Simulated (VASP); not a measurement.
VASP runs on Rh (fcc) share one base input (PBEsol GGA, plane waves, VASP's PBE PAW potentials (set 64)) and change the settings named in each case.

### KPOINTS
```
Automatic
0
G
 14 14 14
```

**POSCAR**
```
Rh
1
    0.0000000000     1.9000000000     1.9000000000
    1.9000000000     0.0000000000     1.9000000000
    1.9000000000     1.9000000000     0.0000000000
Rh
1
Direct
  0.0000000000   0.0000000000   0.0000000000
```

**INCAR**
```
# general
SYSTEM   =  Rh
PREC     =  Accurate
ENCUT    =  550
LREAL    =  .False.
LASPH    =  .True.

# electronic loop
EDIFF    =  1E-7
NELM     =  100
ALGO     =  Normal
LMAXMIX  =  4

# smearing
ISMEAR   =  1
SIGMA    =  0.1

# functional
GGA      =  PS

# ions
ISIF     =  2

# output
LWAVE    =  .False.
LCHARG   =  .False.
```

POTCAR, in this order: Rh_pv (PBE.64 set). Program: vasp_std.

```tsv
change	E (eV/atom)	P (GPa)	−TS (eV)	electronic steps
NBANDS = 9, NEDOS = 601	-8.1338	-4.70	-0.0011	11
NBANDS = 10, NEDOS = 601	-8.1338	-4.70	-0.0011	11
NBANDS = 12, NEDOS = 601	-8.1338	-4.67	-0.0011	13
NBANDS = 16, NEDOS = 601	-8.1338	-4.66	-0.0011	13
NBANDS = 24, NEDOS = 601	-8.1338	-4.66	-0.0011	13
NBANDS = 40, NEDOS = 601	-8.1338	-4.66	-0.0011	13
NBANDS = 72, NEDOS = 601	-8.1338	-4.66	-0.0011	13
NBANDS = 136, NEDOS = 601	-8.1338	-4.69	-0.0011	11
```

The compound is Rh in the fcc structure. The cell was not relaxed at this level.
